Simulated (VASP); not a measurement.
# CoSn: cell size against the level of theory, part 4 of 6

Aim: relax CoSn at several levels and hold each cell against experiment. The start is a computed cell from the Materials Project.

VASP 6.6.1, plane waves and PAW; the level of theory is named at each step.

Still holding for the runs below: The k-mesh is coarse for a metal.

So far. Step 6 (Magnetic start: antiferromagnetic, q = (1/2, 1/2, 0)): The energy lies +0.0 meV an atom from the first pattern, and both runs end without moments, so a difference comes from cell, mesh or thresholds alone. The moments fall under 0.1 μB, and the mesh shows no gap. Step 7 (The orders side by side): All patterns lost their moments. Runs that ended non-magnetic differ by up to 6.6 meV an atom among themselves, which can come from the unlike meshes of the cells or from a run that isn't fully settled.

**8. Relaxation with LDA**

This step: LDA, zero-moment start; plane waves and PAW (Co, Sn_d) (VASP 6.6.1).

System of this step: CoSn. It takes space group P6/mmm (No. 191, hexagonal). Conventional cell: a = 5.246 Å, b = 5.246 Å, c = 4.188 Å, α = 90.00°, β = 90.00°, γ = 120.00°. Nearest to Co lie 6 Sn at 2.58 to 2.62 Å and 4 Co at 2.62 Å. Sn has 6 Co at 2.58 Å nearest. Sn has 6 Co at 2.62 Å nearest. Farther neighbours are not listed.

Properties are meant for the cell that this level of theory prefers, so cell and atoms are relaxed first (ISIF = 3) until forces and stress are small; EDIFFG sets the threshold.

The input, INCAR:

```
SYSTEM = CoSn
PREC = Accurate
ENCUT = 520
EDIFF = 1E-06
NELM = 100
ISMEAR = -1
SIGMA = 0.05
LREAL = .FALSE.
ALGO = Normal
GGA = CA
NBANDS = 45
ISPIN = 2
MAGMOM = 0 0 0 -0 -0 -0
LASPH = .TRUE.
LMAXMIX = 4
LORBIT = 11
LWAVE = .FALSE.
LCHARG = .FALSE.
KPAR = 8
IBRION = 2
NSW = 60
ISIF = 3
EDIFFG = -0.01
```

The input, POSCAR:

```
CoSn
1.0
    5.2460399276      0.0000000000      0.0000000000
   -2.6230199638      4.5432038466      0.0000000000
    0.0000000000      0.0000000000      4.1875903000
Co Sn
3 3
Direct
    0.0000000000      0.5000000000      0.0000000000
    0.5000000000      0.5000000000      0.0000000000
    0.5000000000      0.0000000000      0.0000000000
    0.6666666700      0.3333333300      0.5000000000
    0.3333333300      0.6666666700      0.5000000000
    0.0000000000      0.0000000000      0.0000000000
```

The input, KPOINTS:

```
Automatic mesh
0
Gamma
4 4 5
0 0 0
```

PAW data sets: Co and Sn_d (PBE family, release 64).

Run with:

```
mpirun -np 8 vasp_std
```

The program printed:

```text
[... set-up lines as in an earlier step ...]
 entering main loop
       N       E                     dE             d eps       ncg     rms          rms(c)
DAV:   1     0.693057035008E+03    0.69306E+03   -0.31071E+04  2176   0.243E+03
DAV:   2     0.683933390346E+02   -0.62466E+03   -0.60349E+03  2160   0.591E+02
DAV:   3    -0.368627442128E+02   -0.10526E+03   -0.10209E+03  2213   0.222E+02
DAV:   4    -0.423809498579E+02   -0.55182E+01   -0.54790E+01  2468   0.570E+01
DAV:   5    -0.425507338765E+02   -0.16978E+00   -0.16974E+00  2924   0.903E+00    0.162E+01
DAV:   6    -0.443598978357E+02   -0.18092E+01   -0.31672E+01  2516   0.567E+01    0.171E+01
DAV:   7    -0.395189412642E+02    0.48410E+01   -0.18036E+01  2510   0.431E+01    0.491E+00
DAV:   8    -0.392819709059E+02    0.23697E+00   -0.15370E+00  2361   0.834E+00    0.143E+00
DAV:   9    -0.392604803859E+02    0.21491E-01   -0.16463E-01  2600   0.419E+00    0.514E-01
DAV:  10    -0.392593068882E+02    0.11735E-02   -0.14896E-02  2542   0.103E+00    0.332E-01
DAV:  11    -0.392576701510E+02    0.16367E-02   -0.16063E-03  2622   0.337E-01    0.121E-01
DAV:  12    -0.392576345397E+02    0.35611E-04   -0.27524E-04  2615   0.132E-01    0.329E-02
DAV:  13    -0.392576365582E+02   -0.20185E-05   -0.31538E-05  2848   0.526E-02    0.180E-02
DAV:  14    -0.392576362269E+02    0.33128E-06   -0.16269E-06  1772   0.114E-02
   1 F= -.39257636E+02 E0= -.39238239E+02  d E =-.392576E+02  mag=     0.0000
 curvature:   0.00 expect dE= 0.000E+00 dE for cont linesearch  0.000E+00
 trial: gam= 0.00000 g(F)=  0.103E-42 g(S)=  0.301E+00 ort = 0.000E+00 (trialstep = 0.100E+01)
 search vector abs. value=  0.301E+00
 bond charge predicted
       N       E                     dE             d eps       ncg     rms          rms(c)
DAV:   1    -0.461755344010E+02   -0.69179E+01   -0.10700E+02  2375   0.114E+02    0.205E+01
DAV:   2    -0.489799432707E+02   -0.28044E+01   -0.52974E+01  2424   0.850E+01    0.231E+01
DAV:   3    -0.397221797219E+02    0.92578E+01   -0.35855E+01  2450   0.647E+01    0.598E+00
DAV:   4    -0.393054203537E+02    0.41676E+00   -0.28012E+00  2492   0.128E+01    0.270E+00
DAV:   5    -0.392442685738E+02    0.61152E-01   -0.27386E-01  2880   0.456E+00    0.151E+00
DAV:   6    -0.392304326161E+02    0.13836E-01   -0.43040E-02  2508   0.171E+00    0.357E-01
DAV:   7    -0.392289475246E+02    0.14851E-02   -0.84991E-03  2726   0.114E+00    0.145E-01
DAV:   8    -0.392289229530E+02    0.24572E-04   -0.10503E-03  2761   0.261E-01    0.637E-02
DAV:   9    -0.392288922453E+02    0.30708E-04   -0.86604E-05  2780   0.936E-02    0.211E-02
DAV:  10    -0.392288888068E+02    0.34385E-05   -0.99007E-06  2468   0.240E-02    0.571E-03
DAV:  11    -0.392288887831E+02    0.23719E-07   -0.16793E-06  1296   0.132E-02
   2 F= -.39228889E+02 E0= -.39210837E+02  d E =0.287474E-01  mag=     0.0000
[...]
3 F= -.39332323E+02 E0= -.39313552E+02  d E =-.746866E-01  mag=    -0.0000
[...]
4 F= -.39332294E+02 E0= -.39313536E+02  d E =-.746576E-01  mag=     0.0000
[...]
5 F= -.39332363E+02 E0= -.39313463E+02  d E =-.697051E-04  mag=     0.0000
 trial-energy change:   -0.000070  1 .order   -0.000044   -0.000247    0.000160
 step:   0.6182(harm=  0.5444)  dis= 0.00000  next Energy=   -39.332388 (dE=-0.937E-04)
 bond charge predicted
       N       E                     dE             d eps       ncg     rms          rms(c)
DAV:   1    -0.393326572915E+02   -0.29371E-03   -0.48762E-03  2430   0.757E-01    0.127E-01
DAV:   2    -0.393328960039E+02   -0.23871E-03   -0.24131E-03  2412   0.572E-01    0.173E-01
DAV:   3    -0.393324135980E+02    0.48241E-03   -0.13039E-03  2466   0.419E-01    0.420E-02
DAV:   4    -0.393323817460E+02    0.31852E-04   -0.95718E-05  2828   0.102E-01    0.855E-03
DAV:   5    -0.393323807848E+02    0.96124E-06   -0.12402E-05  2484   0.377E-02    0.271E-03
DAV:   6    -0.393323806661E+02    0.11870E-06   -0.96055E-07  1156   0.101E-02
   6 F= -.39332381E+02 E0= -.39313526E+02  d E =-.868718E-04  mag=    -0.0000
 curvature:  -0.26 expect dE=-0.116E-04 dE for cont linesearch -0.213E-06
 trial: gam= 0.21579 g(F)=  0.329E-43 g(S)=  0.444E-04 ort =-0.150E-04 (trialstep = 0.841E+00)
 search vector abs. value=  0.508E-04
 reached required accuracy - stopping structural energy minimisation
```

Wall time 55 s (8 MPI ranks of Intel Xeon 6975P-C (Granite Rapids), shared host); peak memory 2 GiB; 5.8 min of CPU time.

From OUTCAR (step 8):

```text
   k-points           NKPTS =     12   k-points in BZ     NKDIM =     12   number of bands    NBANDS=     45

   ENCUT  =  520.0 eV  38.22 Ry    6.18 a.u.   9.75  9.75  7.79*2*pi/ulx,y,z

   NELECT =      69.0000    total number of electrons

 E-fermi :  10.3155

 spin component 1
 k-point     1 :       0.0000    0.0000    0.0000
  band No.  band energies     occupation
    ...
     30       9.8964      0.99977
     31       9.8964      0.99977
     32       9.9090      0.99971
     33       9.9468      0.99937
     34       9.9468      0.99937
     35      10.8901      0.00001
     36      11.0953      0.00000
     37      11.8527      0.00000
     38      11.8527      0.00000
     39      13.4694      0.00000
    ...

 k-point     2 :       0.2500    0.0000    0.0000
  band No.  band energies     occupation
    ...
     29       8.8417      1.00000
     30       9.7223      0.99999
     31       9.8366      0.99993
     32       9.9377      0.99948
     33      10.0223      0.99717
     34      10.4042      0.14508
     35      10.9737      0.00000
     36      11.6605      0.00000
     37      12.2584      0.00000
     38      12.8679      0.00000
    ...

  Total       -0.0525431     -0.0525431      0.0021732     -0.0000000      0.0000000      0.0000000
  in kB       -0.8781401     -0.8781401      0.0363210     -0.0000000      0.0000000      0.0000000
  external PRESSURE =      -0.5733197 kB  Pullay stress =       0.0000000 kB

 POSITION                                       TOTAL-FORCE (eV/Angst)
 -----------------------------------------------------------------------------------
     -1.29316      2.23982      4.13721         0.000000      0.000000      0.000000
      1.29316      2.23982      4.13721         0.000000      0.000000      0.000000
      2.58632      0.00000      4.13721         0.000000     -0.000000      0.000000
      2.58632      1.49321      2.06860        -0.000000     -0.000000      0.000000
     -0.00000      2.98642      2.06860         0.000000      0.000000      0.000000
      0.00000      0.00000      4.13721         0.000000     -0.000000      0.000000
 -----------------------------------------------------------------------------------
    total drift:                                0.000000     -0.000000      0.000000

  FREE ENERGIE OF THE ION-ELECTRON SYSTEM (eV)
  ---------------------------------------------------
  free  energy   TOTEN  =       -39.3323806661 eV

  energy  without entropy=      -39.2946721505  energy(sigma->0) =      -39.31352641

 reached required accuracy - stopping structural energy minimisation

 magnetization (x)
# of ion       s       p       d       tot
------------------------------------------
    1       -0.000  -0.000  -0.000  -0.000
    2       -0.000  -0.000  -0.000  -0.000
    3       -0.000  -0.000  -0.000  -0.000
    4        0.000   0.000   0.000   0.000
    5        0.000   0.000   0.000   0.000
    6        0.000   0.000   0.000   0.000
--------------------------------------------------
tot          0.000   0.000  -0.000  -0.000

[... 3 parts as in an earlier step ...]

[... 12 further parts left out ...]
```

This run allows spin, but its moments start at zero, where symmetry between the spins tends to hold them, which is where the search above led. Its electron count is odd, so without a moment it is a metal by construction. The run keeps the 24 symmetry operations of its start, so it cannot find a distortion of lower symmetry.

The steps of the relaxation:

| step | energy less that of the first step (eV) | largest force (eV/Å) | pressure (GPa) | volume (Å³) |
| --- | --- | --- | --- | --- |
| 1 | 0.0000 | 0.0000 | -5.67 | 99.81 |
| 2 | 0.0287 | 0.0000 | 8.10 | 91.54 |
| 3 | -0.0747 | 0.0000 | -0.17 | 95.85 |
| 4 | -0.0747 | 0.0000 | 0.13 | 95.76 |
| 5 | -0.0747 | 0.0000 | -0.17 | 95.91 |
| 6 | -0.0747 | 0.0000 | -0.06 | 95.87 |

| conventional cell, symmetrised | before | after | change |
| --- | --- | --- | --- |
| a (Å) | 5.246 | 5.173 | -1.4 % |
| b (Å) | 5.246 | 5.173 | -1.4 % |
| c (Å) | 4.188 | 4.137 | -1.2 % |
| volume (Å³/atom) | 16.63 | 15.98 | -3.9 % |

Final coordinates:

```cif
data_structure
_symmetry_space_group_name_H-M 'P 1'
_symmetry_Int_Tables_number 1
_cell_length_a 5.1726
_cell_length_b 5.1726
_cell_length_c 4.1372
_cell_angle_alpha 90.000
_cell_angle_beta 90.000
_cell_angle_gamma 120.000
_cell_volume 95.87
loop_
_atom_site_label
_atom_site_type_symbol
_atom_site_fract_x
_atom_site_fract_y
_atom_site_fract_z
_atom_site_occupancy
Co1 Co 0.00000 0.50000 0.00000 1
Co2 Co 0.50000 0.50000 0.00000 1
Co3 Co 0.50000 0.00000 0.00000 1
Sn4 Sn 0.66667 0.33333 0.50000 1
Sn5 Sn 0.33333 0.66667 0.50000 1
Sn6 Sn 0.00000 0.00000 0.00000 1
```

This step gave:

| Quantity | Value |
| --- | --- |
| electrons | 69 |
| bands | 45 |
| irreducible k-points | 12 |
| symmetry operations | 24 |
| free energy (TOTEN) | -39.33 eV |
| energy at zero smearing | -39.31 eV |
| Fermi energy | 10.32 eV |
| pressure | -0.05733 GPa |
| SCF cycles over all ionic steps | 54 |

It ends with forces that vanish by symmetry and a pressure of -0.06 GPa. The conventional cell has a = 5.173 and c = 4.137 Å.

**9. Relaxation with PBEsol**

This step: PBEsol, zero-moment start; plane waves and PAW (Co, Sn_d) (VASP 6.6.1).

PBEsol restores the gradient expansion of exchange and is tuned for the cells of solids.

Edit INCAR of step 8 so:

```diff
@@ -9,3 +9,3 @@
 ALGO = Normal
-GGA = CA
+GGA = PS
 NBANDS = 45
```

POSCAR is that of step 8.

KPOINTS is that of step 8.

Run with:

```
mpirun -np 8 vasp_std
```

The program printed:

```text
[banner, memory and clock lines left out]
running    8 mpi-ranks, on    1 nodes
 distrk:  each k-point on    1 cores,    8 groups
 distr:  one band on    1 cores,    1 groups

 POSCAR found type information on POSCAR CoSn
 POSCAR found :  2 types and       6 ions
 [... a notice as in an earlier step ...]

 [... a notice as in an earlier step ...]

 LDA part: xc-table for (Slater+PW92), standard interpolation
 POSCAR, INCAR and KPOINTS ok, starting setup
 FFT: planning ... GRIDC
 FFT: planning ... GRID_SOFT
 FFT: planning ... GRID
 WAVECAR not read
 entering main loop
       N       E                     dE             d eps       ncg     rms          rms(c)
DAV:   1     0.693797583040E+03    0.69380E+03   -0.31097E+04  2176   0.243E+03
DAV:   2     0.702259840571E+02   -0.62357E+03   -0.60236E+03  2160   0.594E+02
DAV:   3    -0.345187216926E+02   -0.10474E+03   -0.10159E+03  2208   0.221E+02
DAV:   4    -0.399717785852E+02   -0.54531E+01   -0.54128E+01  2479   0.566E+01
DAV:   5    -0.401376249834E+02   -0.16585E+00   -0.16581E+00  2940   0.891E+00    0.163E+01
DAV:   6    -0.423787076120E+02   -0.22411E+01   -0.32980E+01  2500   0.572E+01    0.178E+01
DAV:   7    -0.372331530312E+02    0.51456E+01   -0.18382E+01  2489   0.438E+01    0.496E+00
DAV:   8    -0.370178768646E+02    0.21528E+00   -0.14849E+00  2478   0.809E+00    0.152E+00
DAV:   9    -0.369931923405E+02    0.24685E-01   -0.16507E-01  2568   0.422E+00    0.490E-01
DAV:  10    -0.369922183097E+02    0.97403E-03   -0.14718E-02  2475   0.101E+00    0.312E-01
DAV:  11    -0.369909014687E+02    0.13168E-02   -0.15867E-03  2611   0.332E-01    0.112E-01
DAV:  12    -0.369909071272E+02   -0.56585E-05   -0.26228E-04  2640   0.119E-01    0.323E-02
DAV:  13    -0.369909111345E+02   -0.40073E-05   -0.27795E-05  2736   0.500E-02    0.165E-02
DAV:  14    -0.369909106114E+02    0.52310E-06   -0.19635E-06  2030   0.122E-02
   1 F= -.36990911E+02 E0= -.36971602E+02  d E =-.369909E+02  mag=    -0.0000
 curvature:   0.00 expect dE= 0.000E+00 dE for cont linesearch  0.000E+00
 trial: gam= 0.00000 g(F)=  0.664E-43 g(S)=  0.395E-01 ort = 0.000E+00 (trialstep = 0.100E+01)
 search vector abs. value=  0.395E-01
 bond charge predicted
       N       E                     dE             d eps       ncg     rms          rms(c)
DAV:   1    -0.378568372317E+02   -0.86593E+00   -0.13559E+01  2364   0.424E+01    0.712E+00
DAV:   2    -0.383523801903E+02   -0.49554E+00   -0.69839E+00  2439   0.302E+01    0.854E+00
DAV:   3    -0.370641765264E+02    0.12882E+01   -0.40891E+00  2476   0.227E+01    0.211E+00
DAV:   4    -0.369954936828E+02    0.68683E-01   -0.31053E-01  2828   0.513E+00    0.562E-01
DAV:   5    -0.369923755555E+02    0.31181E-02   -0.22007E-02  2555   0.153E+00    0.284E-01
DAV:   6    -0.369909693616E+02    0.14062E-02   -0.37762E-03  2428   0.473E-01    0.491E-02
DAV:   7    -0.369909463343E+02    0.23027E-04   -0.50375E-04  2759   0.241E-01    0.301E-02
DAV:   8    -0.369909441232E+02    0.22111E-05   -0.57494E-05  2968   0.690E-02    0.163E-02
DAV:   9    -0.369909413343E+02    0.27889E-05   -0.47335E-06  2360   0.232E-02    0.467E-03
DAV:  10    -0.369909410198E+02    0.31453E-06   -0.85777E-07  1237   0.838E-03
   2 F= -.36990941E+02 E0= -.36971813E+02  d E =-.304084E-04  mag=     0.0000
[...]
3 F= -.37001498E+02 E0= -.36982281E+02  d E =-.105877E-01  mag=    -0.0000
[...]
4 F= -.37001488E+02 E0= -.36982273E+02  d E =-.105774E-01  mag=    -0.0000
[...]
5 F= -.37001594E+02 E0= -.36982194E+02  d E =-.106249E-03  mag=    -0.0000
[...]
6 F= -.37001628E+02 E0= -.36982295E+02  d E =-.139765E-03  mag=     0.0000
 curvature:  -0.28 expect dE=-0.339E-04 dE for cont linesearch -0.128E-07
 trial: gam= 0.23945 g(F)=  0.248E-42 g(S)=  0.119E-03 ort =-0.483E-05 (trialstep = 0.841E+00)
 search vector abs. value=  0.147E-03
 bond charge predicted
       N       E                     dE             d eps       ncg     rms          rms(c)
DAV:   1    -0.370023748030E+02   -0.74728E-03   -0.16219E-02  2452   0.113E+00    0.191E-01
DAV:   2    -0.370025677070E+02   -0.19290E-03   -0.44914E-03  2476   0.893E-01    0.224E-01
DAV:   3    -0.370017836439E+02    0.78406E-03   -0.23905E-03  2422   0.578E-01    0.765E-02
DAV:   4    -0.370016615953E+02    0.12205E-03   -0.23691E-04  2764   0.178E-01    0.148E-02
DAV:   5    -0.370016609557E+02    0.63957E-06   -0.42863E-05  2436   0.668E-02    0.551E-03
DAV:   6    -0.370016613252E+02   -0.36946E-06   -0.52789E-06  2194   0.213E-02
   7 F= -.37001661E+02 E0= -.36982256E+02  d E =-.335459E-04  mag=    -0.0000
 trial-energy change:   -0.000034  1 .order   -0.000037   -0.000099    0.000025
 step:   0.6733(harm=  0.6733)  dis= 0.00000  next Energy=   -37.001667 (dE=-0.397E-04)
 reached required accuracy - stopping structural energy minimisation
```

The job ended after 77 s (8 MPI ranks; peak memory 2.4 GiB; 8.1 min of CPU time).

Parts of OUTCAR (step 9):

```text
   NELECT =      69.0000    total number of electrons

 E-fermi :  10.1382

 spin component 1
 k-point     1 :       0.0000    0.0000    0.0000
  band No.  band energies     occupation
    ...
     30       9.7343      0.99969
     31       9.7343      0.99969
     32       9.7484      0.99959
     33       9.7922      0.99901
     34       9.7922      0.99901
     35      10.7115      0.00001
     36      10.8810      0.00000
     37      11.6309      0.00000
     38      11.6309      0.00000
     39      13.1655      0.00000
    ...

 k-point     2 :       0.2500    0.0000    0.0000
  band No.  band energies     occupation
    ...
     29       8.7105      1.00000
     30       9.5687      0.99999
     31       9.6730      0.99991
     32       9.7821      0.99919
     33       9.8587      0.99628
     34      10.2189      0.16611
     35      10.7889      0.00000
     36      11.4300      0.00000
     37      12.0263      0.00000
     38      12.6002      0.00000
    ...

  Total        0.0164046      0.0164046     -0.0138771      0.0000000      0.0000000     -0.0000000
  in kB        0.2673860      0.2673860     -0.2261890      0.0000000      0.0000000     -0.0000000
  external PRESSURE =       0.1028610 kB  Pullay stress =       0.0000000 kB

 POSITION                                       TOTAL-FORCE (eV/Angst)
 -----------------------------------------------------------------------------------
     -1.30301      2.25687      4.17823        -0.000000     -0.000000      0.000000
      1.30301      2.25687     -0.00000        -0.000000      0.000000      0.000000
      2.60601      0.00000     -0.00000        -0.000000      0.000000      0.000000
      2.60601      1.50458      2.08912        -0.000000      0.000000     -0.000000
     -0.00000      3.00917      2.08912         0.000000     -0.000000      0.000000
     -2.60601      4.51375      4.17823        -0.000000     -0.000000      0.000000
 -----------------------------------------------------------------------------------
    total drift:                                0.000000     -0.000000     -0.000000

  FREE ENERGIE OF THE ION-ELECTRON SYSTEM (eV)
  ---------------------------------------------------
  free  energy   TOTEN  =       -37.0016613252 eV

  energy  without entropy=      -36.9628506345  energy(sigma->0) =      -36.98225598

 magnetization (x)
# of ion       s       p       d       tot
------------------------------------------
    1       -0.000  -0.000  -0.000  -0.000
    2       -0.000  -0.000  -0.000  -0.000
    3       -0.000  -0.000  -0.000  -0.000
    4        0.000   0.000  -0.000   0.000
    5        0.000   0.000  -0.000   0.000
    6        0.000   0.000   0.000   0.000
--------------------------------------------------
tot          0.000   0.000  -0.000   0.000

[... 8 parts as in an earlier step ...]

[... 10 further parts left out ...]
```

CONTCAR:

```
CoSn
   1.00000000000000
     5.2120278786856336    0.0000000000000000   -0.0000000000000000
    -2.6060139393428168    4.5137485482047985   -0.0000000000000000
    -0.0000000000000000   -0.0000000000000000    4.1782302421036537
  Co              Sn
     3     3
Direct
     0.0000000000000000    0.5000000000000000    1.0000000000000000
     0.5000000000000000    0.5000000000000000    0.0000000000000000
     0.5000000000000000    0.0000000000000000    0.0000000000000000
     0.6666666699999979    0.3333333300000021    0.5000000000000000
     0.3333333300000021    0.6666666699999979    0.5000000000000000
     0.0000000000000000    1.0000000000000000    1.0000000000000000
```

The PAW data sets were made with PBE, which is usual practice but a small mismatch for other functionals.

Step by step:

| step | energy less that of the first step (eV) | largest force (eV/Å) | pressure (GPa) | volume (Å³) |
| --- | --- | --- | --- | --- |
| 1 | 0.0000 | 0.0000 | -2.02 | 99.81 |
| 2 | 0.0000 | 0.0000 | 2.36 | 96.81 |
| 3 | -0.0106 | 0.0000 | 0.02 | 98.27 |
| 4 | -0.0106 | 0.0000 | 0.15 | 98.23 |
| 5 | -0.0107 | 0.0000 | -0.24 | 98.43 |
| 6 | -0.0107 | 0.0000 | -0.09 | 98.36 |
| 7 | -0.0108 | 0.0000 | 0.01 | 98.30 |

| conventional cell, symmetrised | before | after | change |
| --- | --- | --- | --- |
| a (Å) | 5.246 | 5.212 | -0.6 % |
| b (Å) | 5.246 | 5.212 | -0.6 % |
| c (Å) | 4.188 | 4.178 | -0.2 % |
| volume (Å³/atom) | 16.63 | 16.38 | -1.5 % |

Final coordinates:

```
Co Sn
1.0
     5.21203    0.00000    0.00000
    -2.60601    4.51375    0.00000
     0.00000    0.00000    4.17823
Co Sn
3 3
Direct
  0.00000 0.50000 0.00000
  0.50000 0.50000 0.00000
  0.50000 0.00000 0.00000
  0.66667 0.33333 0.50000
  0.33333 0.66667 0.50000
  0.00000 0.00000 0.00000
```

This step gave:

- free energy (TOTEN): -37.00 eV
- energy at zero smearing: -36.98 eV
- Fermi energy: 10.14 eV
- pressure: 0.01029 GPa
- SCF cycles over all ionic steps: 57

It ends at 16.38 Å³/atom, -1.5 % from the start, with 0.01 GPa left. The conventional cell has a = 5.212 and c = 4.178 Å.

(Continued in part 5 of 6.)

[Lines on the potential files, build, host, timing and source positions are cut from VASP's logs without a mark.]

[Logs are printed without paths, hosts, clocks, repeated set-up lines and the standing remarks that a program may print on its own settings, such as how far it seeks lower states.]

[Hosts, paths, dates, database ids (printed as entryN), source tags and the programs' standing remarks are cut or masked in the printed files.]

[A measured line is paired with the nearest computed mode of its activity, which favours agreement.]

[In band tables of VASP the shares of atoms and orbitals are scaled to a sum of 1 inside the atoms' spheres.]
